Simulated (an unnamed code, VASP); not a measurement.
# Ti2CSO (Ti2COS MXene bilayer, AB): VASP beside the unnamed code

One calculation is typed for both programs; each brings its own data sets. How far apart do they land? Of the first pair: The structure shown is the start of the unnamed-code relaxation below; VASP solves that cell, so the two are compared at the walk's first step.

Program: the unnamed code. Level of theory: plane waves, with VASP 6.6.1 beside it; PBE with D3(BJ). Results are calculated unless marked as measured.

## 1. The starting structure

The cell holds 10 atoms: 2 S, 4 Ti, 2 C and 2 O. Cell: a = 3.100 Å, b = 3.100 Å, c = 50.803 Å, α = 90.0°, β = 90.0°, γ = 120.0°. Vacuum lies along c. The height across the vacuum is the one that the program set for its solve, not the one typed.

As a file:

```cif
data_structure
_symmetry_space_group_name_H-M 'P 1'
_symmetry_Int_Tables_number 1
_cell_length_a 3.1002
_cell_length_b 3.1002
_cell_length_c 50.8031
_cell_angle_alpha 90.000
_cell_angle_beta 90.000
_cell_angle_gamma 120.000
_cell_volume 422.87
loop_
_atom_site_label
_atom_site_type_symbol
_atom_site_fract_x
_atom_site_fract_y
_atom_site_fract_z
_atom_site_occupancy
S1 S 0.33333 0.66667 0.13779 1
S2 S 0.66667 0.33333 0.29970 1
Ti3 Ti 0.66667 0.33333 0.17186 1
Ti4 Ti 0.33333 0.66667 0.22002 1
Ti5 Ti 0.00000 0.00000 0.33377 1
Ti6 Ti 0.66667 0.33333 0.38193 1
C7 C 0.00000 0.00000 0.19594 1
C8 C 0.33333 0.66667 0.35785 1
O9 O 0.66667 0.33333 0.24163 1
O10 O 0.00000 0.00000 0.40355 1
```

## 2. The unnamed code: relaxation, PBE with D3(BJ)

The unnamed code runs on its PAW soft_1 files.

The two programs are compared at the cell with which this relaxation starts, whose forces are those of its first step.

input.yaml

```yaml
crystal:
  lattice:
    - [3.10024, 0.0, 0.0]
    - [-1.55012, 2.6848865978, 0.0]
    - [0.0, 0.0, 27.501552243]
  atoms:
    - { symbol: S, position: [0.3333333333, 0.6666666667, 0.2545310875] }
    - { symbol: Ti, position: [0.6666666667, 0.3333333333, 0.3174720403] }
    - { symbol: C, position: [0.0, 0.0, 0.3619521517] }
    - { symbol: Ti, position: [0.3333333333, 0.6666666667, 0.4064322631] }
    - { symbol: O, position: [0.6666666667, 0.3333333333, 0.4463666637] }
    - { symbol: S, position: [0.6666666667, 0.3333333333, 0.5536333363] }
    - { symbol: Ti, position: [0.0, 0.0, 0.6165742891] }
    - { symbol: C, position: [0.3333333333, 0.6666666667, 0.6610544005] }
    - { symbol: Ti, position: [0.6666666667, 0.3333333333, 0.7055345119] }
    - { symbol: O, position: [0.0, 0.0, 0.7454689125] }
  periodic: [true, true, false]
kpoints:
  mp_grid: { grid: [12, 12, 1] }
hamiltonian:
  xc: pbe
  dispersion: d3bj
  pseudopotentials: { kind: paw, paw: { folder: soft_1 } }
scf:
  occupations: { method: fermi_dirac, width: 0.05 }
relax:
  f_tol: 0.01
  max_steps: 90
  cell: {}
```

Launch:

```console
$ dft run input.yaml --threads 4 --pin off --max-ram 8192MiB --backend cpu --events-out ev --progress --plain --runs-dir out
```

Numbers of over 12 decimals in the logs are rounded to 6 here.

Output:

```text
Warning: crystal.periodic: the lattice vector that does not repeat stood 0.000° off the slab's normal, 27.502 Å along it as the deck builds it. The run solves the slab on a vector along the normal, 50.803 Å long, with every atom where it was (on the deck's vector they left 14.00 Å outside them, and the widest stretch free of ions among them is 2.95 Å). A fractional position that the run reports is one of the run's ce [...]
crystal.periodic: the lattice vector that does not repeat stood 0.000° off the slab's normal, 27.502 Å along it as the deck builds it. The run solves the slab on a vector along the normal, 50.803 Å long, with every atom where it was (on the deck's vector they left 14.00 Å outside them, and the widest stretch free of ions among them is 2.95 Å). A fractional position that the run reports is one of the run's cell, which [...]
Engine: dft, aarch64-unknown-linux-gnu
Pseudopotentials: kind: paw
Pseudopotential: S, paw, valence charge 6, recommended cutoff 420 eV (normal), soft_1/S.paw
Pseudopotential: Ti, paw, valence charge 12, recommended cutoff 420 eV (normal), soft_1/Ti.paw
Pseudopotential: C, paw, valence charge 4, recommended cutoff 420 eV (normal), soft_1/C.paw
Pseudopotential: O, paw, valence charge 6, recommended cutoff 420 eV (normal), soft_1/O.paw
Functional definition: PBE
  parameter kappa = 0.804
  parameter beta = 0.066725
  exchange = pbe_x(kappa = kappa, mu = beta*pi^2/3)
  correlation = pbe_c(beta = beta)
Crystal: 10 atoms, lattice volume = 422.875 Å³
Basis set: ecut = 420 eV, 8221 PW (Γ), exchange–correlation on 48×48×720 points (8 copies of the dense FFT grid, shifted against one another)
Bands: 50, of which v1, the nominal top of the filled ones, is band 40 counted from 1 (39 counted from 0)
Symmetry: 6 space group operations
Space group: P3m1 (ITA 156), of the structure as read, at distance tolerance 7.5e-5 Å
k-points: 19 of 144 (time reversal used)
Non-local potential: S, projectors of the file, l = 0: 2, l = 1: 2, l = 2: 1
[...]
SCF iter   2: F=—  HF=-13452.976732 eV  |F-HF|=—  |Δ(HF+E_count)|=   5.72e-5  Δρ=1.83e-5  dr2=1.36e-6  ethr=8.75e-10  ⟨swp⟩=4.2  Hψ=2725  notcnv=0
SCF iter   3: F=—  HF=-13452.976731 eV  |F-HF|=—  |Δ(HF+E_count)|=   1.84e-7  Δρ=1.14e-5  dr2=8.12e-7  ethr=8.75e-10  ⟨swp⟩=3.3  Hψ=2256  notcnv=0
SCF iter   4: F=—  HF=-13452.976731 eV  |F-HF|=—  |Δ(HF+E_count)|=   3.90e-8  Δρ=4.56e-6  dr2=9.41e-8  ethr=8.75e-10  ⟨swp⟩=2.3  Hψ=1359  notcnv=0
SCF iter   5: F=—  HF=-13452.976731 eV  |F-HF|=—  |Δ(HF+E_count)|=   4.75e-8  Δρ=1.27e-6  dr2=7.26e-9  ethr=1.18e-10  ⟨swp⟩=3.5  Hψ=1955  notcnv=0
SCF iter   6: F=—  HF=-13452.976731 eV  |F-HF|=—  |Δ(HF+E_count)|=   2.02e-8  Δρ=2.36e-7  dr2=3.55e-10  ethr=9.07e-12  ⟨swp⟩=3.1  Hψ=1937  notcnv=0
SCF iter   7: F=—  HF=-13452.976731 eV  |F-HF|=—  |Δ(HF+E_count)|=   3.34e-9  Δρ=7.34e-8  dr2=2.26e-11  ethr=1.00e-12  ⟨swp⟩=3.1  Hψ=1815  notcnv=0
SCF iter   8: F=-13452.976731 eV  HF=-13452.976731 eV  |F-HF|=3.51e-10  |Δ(HF+E_count)|=  1.46e-10  Δρ=1.58e-8  dr2=8.77e-13  ethr=1.00e-12  ⟨swp⟩=9.9  Hψ=5844  notcnv=0
SCF 8 converged in 8 iterations: F = -13452.976731 eV  dr2 = 8.77e-13
relax step   8: F+E_penalty+E_count = -13452.97673135 eV  Δ(F+E_penalty+E_count) = +2.286e-3 eV  max|allowed force component| = 3.653e-3 eV/Å  Δτ_max = 0.0000 Å  P = -0.092 N/m  Ω = 416.638 Å³  fix = [c, alpha, beta]  reactions: c -0.000 N/m  stress off target by 9.15e-2 N/m on what of the cell is left free  SCF on the basis re-selected at this cell (its energy is not comparable with the rows above)  (8 SCF iters)
[...]
relax step   9: F+E_penalty+E_count = -13452.97679066 eV  Δ(F+E_penalty+E_count) = -5.930e-5 eV  max|allowed force component| = 6.531e-4 eV/Å  Δτ_max = 0.0006 Å  P = +0.003 N/m  Ω = 416.504 Å³  energy of the carried Pulay correction = +5.162e-5 eV  fix = [c, alpha, beta]  reactions: c +0.000 N/m  (6 SCF iters, dr2 threshold 3.79e-9 eV, accepted)
[...]
relax step  10: F+E_penalty+E_count = -13452.97675800 eV  Δ(F+E_penalty+E_count) = +3.266e-5 eV  max|allowed force component| = 6.305e-4 eV/Å  Δτ_max = 0.0000 Å  P = +0.002 N/m  Ω = 416.504 Å³  fix = [c, alpha, beta]  reactions: c +0.000 N/m  stress off target by 2.21e-3 N/m on what of the cell is left free  SCF on the basis re-selected at this cell (its energy is not comparable with the rows above)  (9 SCF iters)
basis re-selected at this cell: Δ(F+E_penalty+E_count) = +3.266e-5 eV, ΔP = -0.000 N/m vs the last step (what re-selecting the basis moved, of the pressure what is left beyond the Pulay correction that the steps carried, after the strain that the cell walked since its last selection, with what the two solves' SCF thresholds leave and, on support functions, any second-order correction that the steps lacked; it is no m [...]
SCF converged after 9 iterations
Free energy (F): -13452.976758 eV
Harris-Foulkes:  -13452.976758 eV  (|F-HF|=1.75e-10)
Internal energy: -13452.959498 eV  (E = F + TS)
E sigma→0 (E₀):  -13452.968128 eV
Entropy (-TS):   -0.017260 eV (-1.726 meV/atom)
Fermi energy:    -5.788427 eV
--- Per-component energies (eV) ---
  E_band       = -2011.216970
  E_kinetic    = 1842.550176
  E_local      = -543972.581393  (includes V_loc(G=0)·N_el)
  E_nonlocal   = 456.833689
  E_hartree    = 270760.816140
  E_xc         = -884.884698
  E_vxc        = -1053.014838  (∫ρ·V_xc dr)
  E_paw        = -5904.926817  (= ΣΔE_a)
  E_vpaw       = -806.638201  (= ΣTr[D̂ρ^β])
  E_aug_tail   = 0.001287  (compensation charges beyond the density's cutoff)
  E_ewald      = 264252.438611
  E_disp       = -3.206492  (pairwise vdW)
  E_smearing   = -0.017260  (= −TS)
  E_closure    = -0.000000  (closes the sum)
  Σ components = -13452.976758   (vs F -13452.976758, Δ=0.00e0)
--- Forces (eV/Å), atoms counted from 1 ---
  atom   1  S      0.00000000     0.00000000    -0.00002596
  atom   2  Ti     0.00000000    -0.00000000     0.00027453
  atom   3  C     -0.00000000     0.00000000     0.00003930
  atom   4  Ti    -0.00000000    -0.00000000    -0.00020606
  atom   5  O     -0.00000000    -0.00000000     0.00011365
  atom   6  S     -0.00000000     0.00000000    -0.00042602
  atom   7  Ti     0.00000000    -0.00000000     0.00044872
  atom   8  C      0.00000000     0.00000000     0.00029955
  atom   9  Ti    -0.00000000    -0.00000000    -0.00063078
  atom  10  O      0.00000000    -0.00000000     0.00011062
  max |Σ_I F_I| component: 2.46e-6 eV/Å
--- 2D stress c σ (N/m, compression-positive) ---
        0.002207       0.000000       0.000000
        0.000000       0.002207       0.000000
        0.000000       0.000000       0.000000
  P = ½ c Tr σ = 0.0022 N/m
--- Relaxed structure (8 steps of the walk, 8 accepted, 2 SCFs on fresh bases) ---
  F+E_penalty+E_count = -13452.97675800 eV   max|allowed force component| = 6.305e-4 eV/Å   (the final SCF, on the basis selected at the relaxed cell)
  cell:  # Å, volume = 416.5042 Å³
    - [3.076800, 0, 0]
    - [-1.538400, 2.664587, 0]
    - [0, 0, 50.803104]
  atoms:
    - { symbol: S, position: [0.333333, 0.666667, 0.141428] }
    - { symbol: Ti, position: [0.666667, 0.333333, 0.172945] }
    - { symbol: C, position: [1.7406993588062462e-17, -2.0697164054729013e-17, 0.196241] }
    - { symbol: Ti, position: [0.333333, 0.666667, 0.222209] }
    - { symbol: O, position: [0.666667, 0.333333, 0.239438] }
    - { symbol: S, position: [0.666667, 0.333333, 0.301377] }
    - { symbol: Ti, position: [1.6948434814660854e-17, -2.161428160153223e-17, 0.332767] }
    - { symbol: C, position: [0.333333, 0.666667, 0.356124] }
    - { symbol: Ti, position: [0.666667, 0.333333, 0.382061] }
    - { symbol: O, position: [1.5867108830198985e-17, -2.377693357045597e-17, 0.399454] }
```

It took 2.1 min on 4 threads of Arm Neoverse V1, shared host; peak memory 0.96 GiB.

In the SCF lines HF is the Harris–Foulkes energy and dr2 the Hartree energy of the density residual, in eV; the loop may stop once dr2 is under the threshold and the program's other checks hold. Hψ counts applications of the Hamiltonian.

[end of part 1 of 2]

[Lines on the potential files, build, host, timing and source positions are cut from VASP's logs without a mark.]

[Logs are printed without paths, hosts, clocks, repeated set-up lines and the standing remarks that a program may print on its own settings, such as how far it seeks lower states.]

[Hosts, paths, dates, database ids (printed as entryN), source tags and the programs' standing remarks are cut or masked in the printed files.]

[VASP runs that did not converge can be left out without a line of their own.]
